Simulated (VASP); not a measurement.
Level of theory: PBE GGA, VASP's PBE PAW potentials (set 64) (plane waves; VASP 6.6.1).

A VASP calculation is set up with these files.

INCAR:
```
SIGMA  =  0.05
LREAL  =  Auto
SYSTEM  =  B31CN31
NSW  =  70
LCHARG  =  .False.
LASPH  =  .True.   # aspherical one-centre terms
LWAVE  =  .True.
NELM  =  100
ENCUT  =  400   # plane-wave cut-off (eV)
NELMIN  =  4
GGA  =  PE   # PBE
IBRION  =  2
ISYM  =  0
EDIFF  =  1E-5   # SCF stop (eV)
ISMEAR  =  0   # Gaussian
EDIFFG  =  -0.03   # ionic stop
ALGO  =  Fast
ISIF  =  2
PREC  =  Normal
```

File KPOINTS:
```
Automatic mesh
0
Gamma
1 1 1
0 0 0
```

POSCAR:
```
B31CN31
1.0
  7.2488848259   0.0000000000   0.0000000000
  0.0000000000   7.2488848259   0.0000000000
  0.0000000000   0.0000000000   7.2488848259
B N C
31 31 1
Cartesian
  3.6244424130   0.0000000000   0.0000000000
  5.4396501600   1.8040807088  -0.0165057107
  5.4384685917   0.0079085333   1.8267914650
  0.0000000000   0.0000000000   0.0000000000
  1.8122212065   1.8122212065   0.0000000000
  3.6462253119   3.6739957896  -0.0245012307
  5.4366636194   5.4366636194   0.0000000000
  1.8122212065   0.0000000000   1.8122212065
  3.6142504809   1.8393827779   1.8387666227
  5.4149967027   3.5933157015   1.8093361503
  3.6075090180   0.0345119407   3.6359753887
  5.4046597929   1.8240948798   3.6220502810
  5.4366636194   0.0000000000   5.4366636194
  0.0000000000   3.6244424130   0.0000000000
  1.8122212065   5.4366636194   0.0000000000
  0.0000000000   1.8122212065   1.8122212065
  1.8112571048   3.5779843101   1.7937148035
  3.6111914515   5.4695663076   1.7898004057
  0.0000000000   0.0000000000   3.6244424130
  1.8290821126   1.8561784441   3.6531190013
  5.4441589663   5.4352065936   3.6045297263
  1.8122212065   0.0000000000   5.4366636194
  3.6144896941   1.7867341274   5.4390485025
  5.4490084703   3.6718718664   5.4221006098
  0.0000000000   5.4366636194   1.8122212065
  0.0000000000   3.6244424130   3.6244424130
  1.8122212065   5.4366636194   3.6244424130
  0.0000000000   1.8122212065   5.4366636194
  1.8122212065   3.6244424130   5.4366636194
  3.6244424130   5.4366636194   5.4366636194
  0.0000000000   5.4366636194   5.4366636194
  4.4846023353   0.8667709053   0.9156428868
  6.3550610824   2.7121267643   0.9297637144
  6.3919216618   0.9381796697   2.7096258990
  0.9061106032   0.9061106032   0.9061106032
  2.7642172507   2.7086328018   0.8777312191
  4.5477256243   4.5404767395   0.9279007510
  6.3427742227   6.3427742227   0.9061106032
  2.7056825057   0.9271251203   2.6764694998
  6.3262105208   4.5540901452   2.6871616050
  4.5691823234   0.9538880031   4.5643328195
  6.3331622014   2.7425865783   4.5632309890
  6.3427742227   0.9061106032   6.3427742227
  0.9061106032   4.5305530162   0.9061106032
  2.7183318097   6.3427742227   0.9061106032
  0.9061106032   2.7183318097   2.7183318097
  2.7547284604   4.5364173640   2.7230145893
  4.5305530162   6.3427742227   2.7183318097
  0.9061106032   0.9061106032   4.5305530162
  2.7434419467   2.7180346054   4.4847038197
  4.5372509858   4.4917424868   4.4867190096
  6.3427742227   6.3427742227   4.5305530162
  2.7183318097   0.9061106032   6.3427742227
  4.5305530162   2.7183318097   6.3427742227
  6.3427742227   4.5305530162   6.3427742227
  0.9061106032   6.3427742227   2.7183318097
  0.9061106032   4.5305530162   4.5305530162
  2.7183318097   6.3427742227   4.5305530162
  0.9061106032   2.7183318097   6.3427742227
  2.7183318097   4.5305530162   6.3427742227
  4.5305530162   6.3427742227   6.3427742227
  0.9061106032   6.3427742227   6.3427742227
  3.6562142751   3.5756791647   3.6294586412
```

POTCAR, in this order: B N C (PBE.64 set). Program: vasp_gam.

Output

File OSZICAR:
```
...
       N       E                     dE             d eps       ncg     rms          rms(c)
DAV:   1    -0.539033422040E+03   -0.13166E+00   -0.84569E+01   316   0.259E+01    0.210E+00
RMM:   2    -0.539112764835E+03   -0.79343E-01   -0.14087E+00   316   0.331E+00    0.101E+00
RMM:   3    -0.539115003871E+03   -0.22390E-02   -0.21349E-01   318   0.120E+00    0.616E-01
RMM:   4    -0.539114983533E+03    0.20338E-04   -0.41868E-02   320   0.473E-01    0.239E-01
RMM:   5    -0.539115496874E+03   -0.51334E-03   -0.67553E-03   322   0.198E-01    0.790E-02
RMM:   6    -0.539115579516E+03   -0.82642E-04   -0.15203E-03   329   0.834E-02    0.244E-02
RMM:   7    -0.539115593409E+03   -0.13893E-04   -0.20186E-04   312   0.322E-02    0.178E-02
RMM:   8    -0.539115595517E+03   -0.21084E-05   -0.60368E-05   256   0.173E-02
   4 F= -.53911560E+03 E0= -.53911560E+03  d E =-.213830E+00
       N       E                     dE             d eps       ncg     rms          rms(c)
DAV:   1    -0.539144069651E+03   -0.28476E-01   -0.63923E+00   360   0.713E+00    0.558E-01
RMM:   2    -0.539150506908E+03   -0.64373E-02   -0.11043E-01   316   0.904E-01    0.279E-01
RMM:   3    -0.539150802206E+03   -0.29530E-03   -0.17597E-02   319   0.336E-01    0.167E-01
RMM:   4    -0.539150844282E+03   -0.42076E-04   -0.35596E-03   320   0.132E-01    0.665E-02
RMM:   5    -0.539150891201E+03   -0.46919E-04   -0.59093E-04   325   0.553E-02    0.236E-02
RMM:   6    -0.539150898291E+03   -0.70893E-05   -0.13601E-04   298   0.238E-02    0.722E-03
RMM:   7    -0.539150899374E+03   -0.10831E-05   -0.17952E-05   203   0.939E-03
   5 F= -.53915090E+03 E0= -.53915090E+03  d E =-.249134E+00
       N       E                     dE             d eps       ncg     rms          rms(c)
DAV:   1    -0.539247462616E+03   -0.96564E-01   -0.35578E+01   316   0.162E+01    0.133E+00
RMM:   2    -0.539268628541E+03   -0.21166E-01   -0.50867E-01   316   0.199E+00    0.689E-01
RMM:   3    -0.539267961169E+03    0.66737E-03   -0.88646E-02   317   0.759E-01    0.328E-01
RMM:   4    -0.539269354320E+03   -0.13932E-02   -0.19542E-02   321   0.300E-01    0.160E-01
RMM:   5    -0.539269470704E+03   -0.11638E-03   -0.23839E-03   317   0.120E-01    0.372E-02
RMM:   6    -0.539269536464E+03   -0.65760E-04   -0.79988E-04   326   0.531E-02    0.202E-02
RMM:   7    -0.539269542740E+03   -0.62760E-05   -0.13467E-04   295   0.240E-02    0.907E-03
RMM:   8    -0.539269543209E+03   -0.46945E-06   -0.23814E-05   209   0.980E-03
   6 F= -.53926954E+03 E0= -.53926954E+03  d E =-.118644E+00
       N       E                     dE             d eps       ncg     rms          rms(c)
DAV:   1    -0.539270045221E+03   -0.50248E-03   -0.16382E-01   360   0.110E+00    0.898E-02
RMM:   2    -0.539270148225E+03   -0.10300E-03   -0.23592E-03   316   0.134E-01    0.467E-02
RMM:   3    -0.539270150380E+03   -0.21547E-05   -0.43819E-04   318   0.517E-02    0.242E-02
RMM:   4    -0.539270155459E+03   -0.50787E-05   -0.77894E-05   270   0.200E-02
   7 F= -.53927016E+03 E0= -.53927016E+03  d E =-.119256E+00
       N       E                     dE             d eps       ncg     rms          rms(c)
DAV:   1    -0.539299101574E+03   -0.28951E-01   -0.11975E+01   328   0.959E+00    0.754E-01
RMM:   2    -0.539308090579E+03   -0.89890E-02   -0.17024E-01   316   0.115E+00    0.395E-01
RMM:   3    -0.539308277332E+03   -0.18675E-03   -0.29096E-02   320   0.428E-01    0.199E-01
RMM:   4    -0.539308460222E+03   -0.18289E-03   -0.50791E-03   319   0.165E-01    0.832E-02
RMM:   5    -0.539308515026E+03   -0.54804E-04   -0.73545E-04   324   0.652E-02    0.209E-02
RMM:   6    -0.539308530933E+03   -0.15907E-04   -0.19146E-04   301   0.270E-02    0.968E-03
RMM:   7    -0.539308532291E+03   -0.13573E-05   -0.19020E-05   201   0.100E-02
   8 F= -.53930853E+03 E0= -.53930853E+03  d E =-.383768E-01
       N       E                     dE             d eps       ncg     rms          rms(c)
DAV:   1    -0.539309081699E+03   -0.55077E-03   -0.16535E-01   360   0.113E+00    0.897E-02
RMM:   2    -0.539309208608E+03   -0.12691E-03   -0.23744E-03   316   0.135E-01    0.464E-02
RMM:   3    -0.539309213055E+03   -0.44470E-05   -0.40917E-04   321   0.502E-02    0.243E-02
RMM:   4    -0.539309215292E+03   -0.22370E-05   -0.66727E-05   266   0.191E-02
   9 F= -.53930922E+03 E0= -.53930922E+03  d E =-.390598E-01
       N       E                     dE             d eps       ncg     rms          rms(c)
DAV:   1    -0.539316701522E+03   -0.74885E-02   -0.30373E+00   328   0.495E+00    0.374E-01
RMM:   2    -0.539319711079E+03   -0.30096E-02   -0.48609E-02   316   0.619E-01    0.190E-01
RMM:   3    -0.539319798557E+03   -0.87478E-04   -0.73877E-03   319   0.223E-01    0.103E-01
RMM:   4    -0.539319825783E+03   -0.27226E-04   -0.13902E-03   321   0.868E-02    0.384E-02
RMM:   5    -0.539319839799E+03   -0.14016E-04   -0.19316E-04   319   0.340E-02    0.124E-02
RMM:   6    -0.539319843538E+03   -0.37393E-05   -0.47727E-05   236   0.141E-02
  10 F= -.53931984E+03 E0= -.53931984E+03  d E =-.106282E-01
       N       E                     dE             d eps       ncg     rms          rms(c)
DAV:   1    -0.539320086452E+03   -0.24665E-03   -0.63709E-02   360   0.717E-01    0.542E-02
RMM:   2    -0.539320148205E+03   -0.61753E-04   -0.10145E-03   316   0.892E-02    0.277E-02
RMM:   3    -0.539320149650E+03   -0.14452E-05   -0.15368E-04   319   0.321E-02    0.149E-02
RMM:   4    -0.539320150175E+03   -0.52433E-06   -0.28279E-05   216   0.125E-02
  11 F= -.53932015E+03 E0= -.53932015E+03  d E =-.109349E-01
       N       E                     dE             d eps       ncg     rms          rms(c)
DAV:   1    -0.539322641133E+03   -0.24915E-02   -0.57039E-01   344   0.214E+00    0.157E-01
RMM:   2    -0.539323137986E+03   -0.49685E-03   -0.91744E-03   316   0.266E-01    0.817E-02
RMM:   3    -0.539323163481E+03   -0.25495E-04   -0.15493E-03   318   0.984E-02    0.428E-02
RMM:   4    -0.539323174302E+03   -0.10821E-04   -0.27198E-04   322   0.380E-02    0.175E-02
RMM:   5    -0.539323176814E+03   -0.25122E-05   -0.40438E-05   229   0.155E-02
  12 F= -.53932318E+03 E0= -.53932318E+03  d E =-.302664E-02
       N       E                     dE             d eps       ncg     rms          rms(c)
DAV:   1    -0.539323177412E+03   -0.31099E-05   -0.24607E-05   288   0.138E-02    0.213E-03
RMM:   2    -0.539323177472E+03   -0.60101E-07   -0.10583E-06   174   0.328E-03    0.137E-03
RMM:   3    -0.539323177461E+03    0.11270E-07   -0.22093E-08    60   0.114E-03    0.569E-04
RMM:   4    -0.539323177461E+03    0.14370E-09   -0.19333E-08    55   0.119E-03
  13 F= -.53932318E+03 E0= -.53932318E+03  d E =-.302729E-02
       N       E                     dE             d eps       ncg     rms          rms(c)
DAV:   1    -0.539323842866E+03   -0.66541E-03   -0.21525E-01   328   0.131E+00    0.977E-02
RMM:   2    -0.539324037854E+03   -0.19499E-03   -0.36000E-03   316   0.167E-01    0.508E-02
RMM:   3    -0.539324040946E+03   -0.30923E-05   -0.56026E-04   317   0.612E-02    0.272E-02
RMM:   4    -0.539324043629E+03   -0.26828E-05   -0.10361E-04   309   0.239E-02    0.107E-02
RMM:   5    -0.539324044636E+03   -0.10070E-05   -0.14308E-05   196   0.948E-03
  14 F= -.53932404E+03 E0= -.53932404E+03  d E =-.867175E-03
       N       E                     dE             d eps       ncg     rms          rms(c)
DAV:   1    -0.539324063952E+03   -0.20323E-04   -0.45431E-03   360   0.191E-01    0.140E-02
RMM:   2    -0.539324067702E+03   -0.37507E-05   -0.71471E-05   282   0.236E-02    0.736E-03
RMM:   3    -0.539324067624E+03    0.77936E-07   -0.10277E-05   187   0.851E-03    0.404E-03
RMM:   4    -0.539324067660E+03   -0.35181E-07   -0.16203E-06   180   0.306E-03
  15 F= -.53932407E+03 E0= -.53932407E+03  d E =-.890199E-03
```

### OUTCAR
```
------------------------ aborting loop because EDIFF is reached ----------------------------------------
  FORCE on cell =-STRESS in cart. coord.  units (eV):
  Direction    XX          YY          ZZ          XY          YZ          ZX
  --------------------------------------------------------------------------------------
  Total      -16.1888553    -16.2301277    -16.0700010     -9.7278977      9.7749734     -9.7886919
  in kB      -68.0946707    -68.2682737    -67.5947379    -40.9181490     41.1161618    -41.1738658
  external PRESSURE =     -67.9858941 kB  Pullay stress =       0.0000000 kB
  volume of cell :      380.90
      direct lattice vectors                 reciprocal lattice vectors
     7.248884826  0.000000000  0.000000000     0.137952254  0.000000000  0.000000000
     0.000000000  7.248884826  0.000000000     0.000000000  0.137952254  0.000000000
     0.000000000  0.000000000  7.248884826     0.000000000  0.000000000  0.137952254
  FREE ENERGIE OF THE ION-ELECTRON SYSTEM (eV)
  ---------------------------------------------------
  free  energy   TOTEN  =      -539.3240676597 eV

  energy  without entropy=     -539.3240676597  energy(sigma->0) =     -539.32406766

 reached required accuracy - stopping structural energy minimisation
```
(Selected blocks of OUTCAR.)

File CONTCAR:
```
B31CN31
   1.00000000000000
     7.2488848259000003    0.0000000000000000    0.0000000000000000
     0.0000000000000000    7.2488848259000003    0.0000000000000000
     0.0000000000000000    0.0000000000000000    7.2488848259000003
  B               N               C
    31    31     1
Direct
     0.5009880325552605    0.9998728047008770    0.9993124348824720
     0.7518395930818330    0.2489099196998283    0.9971691742447126
     0.7517794389133585    0.9978459831215613    0.2482369073328602
     0.0011428338491999    0.9995011089057960    0.9988239160758116
     0.2523991779040167    0.2501756067105557    0.0007001906659240
     0.5004536384611593    0.5001855402314608    0.0008405018497636
     0.7504721163738912    0.7482097278629146    0.0006481153803232
     0.2525196328016642    0.0012934515415165    0.2496132312012970
     0.5127527119598000    0.2481958706985163    0.2473758754015506
     0.7526331655754540    0.4878273342869954    0.2473452231459845
     0.5005027908172912    0.0015035164524778    0.4995503794230770
     0.7525112134400757    0.2481791741052884    0.4874209036122872
     0.7504706914160937    0.0012650115933721    0.7475181928691921
     0.0008501868287756    0.4997157338237757    0.9992569544172000
     0.2501726245853668    0.7505194790520856    0.0015379247739975
     0.0028081269602433    0.2488482104461785    0.2482534606792830
     0.2531836749193130    0.4997788285353829    0.2532220465816120
     0.5008964653955105    0.7474087311518907    0.2531682175664165
     0.0008133999462190    0.9998574822098333    0.4990376861977190
     0.2531425388217252    0.2537300719888566    0.4992432508208601
     0.7469030015855225    0.7474441480688121    0.4992201929779788
     0.2501396087311419    0.0020242848592759    0.7498772289134066
     0.5007716626410450    0.2536999880127305    0.7469788632749098
     0.7469152785344807    0.4998044489696803    0.7469773394722958
     0.9994214235585943    0.7481579047457719    0.2496200845420405
     0.9991219376931694    0.5001837433789074    0.4995731303156473
     0.2477176406783643    0.7528973077786918    0.5022308038048803
     0.9993849658601834    0.2502238248339465    0.7475632008541848
     0.2475762209174866    0.5028398757712357    0.7524616991482935
     0.4978390765261791    0.7530347668676333    0.7524021223566882
     0.9986026397320785    0.7505571996329375    0.7498908653061266
     0.6281576241411806    0.1226546829779209    0.1220142774126417
     0.8781003945556659    0.3725351251521153    0.1219827148246565
     0.8779045817544309    0.1226934343916645    0.3719352934090099
     0.1276548932628211    0.1246342200291916    0.1240373121924504
     0.3813659814835021    0.3759294935687109    0.1289701848442674
     0.6247821100841674    0.6192537447350294    0.1289186820753521
     0.8760247368908418    0.8730117548508164    0.1240220299119777
     0.3815058101446552    0.1296530336162302    0.3752308243928992
     0.8709722149233099    0.6192076804750237    0.3752557458622424
     0.6247231377757102    0.1296481531386639    0.6186575834503077
     0.8709989624948097    0.3759655428074855    0.6186570825943553
     0.8759681684222109    0.1246596973315048    0.8723486415636744
     0.1262597765244443    0.6244728731725789    0.1265786626693438
     0.3762974693059707    0.8744249370012369    0.1265724256347251
     0.1264351561677242    0.3752895943435318    0.3746758769768259
     0.3726387104542834    0.6279711964923664    0.3841199240323817
     0.6254150394222224    0.8741946967114281    0.3746745326900709
     0.1262072717769452    0.1270615255591477    0.6238200383868945
     0.3724131046644042    0.3845681898628101    0.6276386701876316
     0.6160192919179533    0.6281230622444075    0.6276528106801048
     0.8735619076593429    0.8744927119223599    0.6237582028420456
     0.3761740843493888    0.1270170330988422    0.8738860828164228
     0.6253400558570076    0.3752754460572114    0.8736508356315078
     0.8735615398338263    0.6244914471009287    0.8739021614554413
     0.1247096550874307    0.8760094768638169    0.3752476084475972
     0.1224731833578225    0.6267699088709785    0.6261679661240885
     0.3739747581357714    0.8781821628171693    0.6261245388108733
     0.1246159359675135    0.3759001996206324    0.8754584369315540
     0.3739236353705203    0.6267619516261581    0.8775960471296619
     0.6247746159321330    0.8760369338265661    0.8754220711619560
     0.1249981325842404    0.8757015354332631    0.8750924526566505
     0.4891715486332333    0.5113354742614393    0.5111481641115968
```

File OUTCAR:
```
 val. band max:       10.6521811835   @ k =   0.0000   0.0000   0.0000

 cond. band min:      11.6139110649   @ k =   0.0000   0.0000   0.0000


 Fermi energy:        10.8815029617

 k-point     1 :       0.0000    0.0000    0.0000
  band No.  band energies     occupation
      1     -13.0141      2.00000
      2     -11.4627      2.00000
      3     -11.0834      2.00000
      4     -11.0826      2.00000
      5     -11.0223      2.00000
      6     -11.0216      2.00000
      7     -10.8011      2.00000
      8      -9.8417      2.00000
      9      -9.5137      2.00000
     10      -9.5122      2.00000
     11      -9.4092      2.00000
     12      -9.4083      2.00000
     13      -9.3731      2.00000
     14      -9.3721      2.00000
     15      -9.3681      2.00000
     16      -9.3266      2.00000
     17      -9.3250      2.00000
     18      -9.2935      2.00000
     19      -9.0312      2.00000
     20      -8.8837      2.00000
     21      -8.8778      2.00000
     22      -8.8766      2.00000
     23      -8.1577      2.00000
     24      -7.5175      2.00000
     25      -7.5157      2.00000
     26      -7.3778      2.00000
     27      -7.2869      2.00000
     28      -7.2868      2.00000
     29      -7.1813      2.00000
     30      -7.1803      2.00000
     31      -7.1101      2.00000
     32      -3.7424      2.00000
     33      -3.4386      2.00000
     34      -3.3943      2.00000
     35      -3.3938      2.00000
     36      -2.1699      2.00000
     37      -1.6791      2.00000
     38      -1.6784      2.00000
     39      -1.5810      2.00000
     40      -0.9222      2.00000
     41      -0.5551      2.00000
     42      -0.5550      2.00000
     43      -0.4955      2.00000
     44      -0.4941      2.00000
     45      -0.4783      2.00000
     46      -0.4466      2.00000
     47      -0.4464      2.00000
     48      -0.4198      2.00000
     49      -0.3789      2.00000
     50      -0.3782      2.00000
     51      -0.3569      2.00000
...
```

At this cut-off the stress carries a Pulay error, which pulls relaxed volumes low. The supercell is sampled at Γ alone, which is coarse: total energies, pressure and levels can be off, energies of defects by several tenths of an eV.

The cell is a supercell with a defect, built from BN (zinc blende): C_B-vac_N. The run is not spin-polarised, so no state with unpaired spins was tried.
